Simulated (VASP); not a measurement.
Method: PBEsol GGA, VASP's PBE PAW potentials (set 64) (plane waves; VASP).

Gaps are without spin-orbit coupling.

Problem. Order these relaxed crystals by band gap, smallest first: CdTe, F-43m (216); BaGaGeH, P3m1 (156); HgO, P3_121 (152); Nb2O5, C2/m (12).

Solution. BaGaGeH, P3m1 (156) (0.23 eV), CdTe, F-43m (216) (0.66 eV), HgO, P3_121 (152) (1.20 eV), Nb2O5, C2/m (12) (2.12 eV)
